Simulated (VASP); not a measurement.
Consider the following.

```xyz
4
Lattice="1.9575 -3.3905 0.0000 1.9575 3.3905 0.0000 0.0000 0.0000 5.0755" Properties=species:S:1:pos:R:3 pbc="T T T"
Ni     3.9150     0.0000     2.5377
Ni     3.9150     0.0000     0.0000
Sb     1.9575     1.1302     1.2689
Sb     1.9575    -1.1302     3.8066
```

Method: PBEsol GGA, VASP's PBE PAW potentials (set 64) (plane waves; VASP). Run with 480 eV cut-off, 18×18×10 Γ-centred mesh, first-order Methfessel-Paxton smearing of 0.10 eV, potentials Ni Sb.

Each row applies one change to this cell, which was relaxed at other settings and keeps the small stress of the first row; at a fixed cut-off the stress holds a Pulay part, so it need not integrate to ΔE exactly. Stress is in GPa, positive when the cell is compressed.

```csv
change,ΔE (meV/atom),σxx,σyy,σzz,"largest shear component, with its sign (GPa)",largest force (eV/Å)
none,0.0,-0.04,-0.04,0.09,0.00,0.000
isotropic strain of +0.5 %,1.5,-1.93,-1.93,-1.79,0.00,0.000
isotropic strain of -0.5 %,1.5,1.95,1.95,2.08,0.00,0.000
isotropic strain of +1.0 %,6.0,-3.67,-3.67,-3.52,0.00,0.000
isotropic strain of -1.0 %,6.3,4.14,4.14,4.27,0.00,0.000
isotropic strain of +1.5 %,13.2,-5.28,-5.28,-5.13,0.00,0.000
isotropic strain of -1.5 %,14.6,6.51,6.51,6.63,0.00,0.000
isotropic strain of +2.0 %,22.9,-6.75,-6.75,-6.59,0.00,0.000
isotropic strain of -2.0 %,26.5,9.11,9.11,9.20,0.00,0.000
isotropic strain of +2.5 %,35.1,-8.11,-8.11,-7.94,0.00,0.000
isotropic strain of -2.5 %,42.2,11.82,11.82,11.87,0.00,0.000
isotropic strain of +3.0 %,49.6,-9.34,-9.34,-9.17,0.00,0.000
isotropic strain of -3.0 %,62.1,14.80,14.80,14.77,0.00,0.000
```

Only isotropic strains were applied, each the same along all three axes.

The compound is NiSb in the NiAs type structure. The run is not spin-polarised, so no magnetic state was tried.
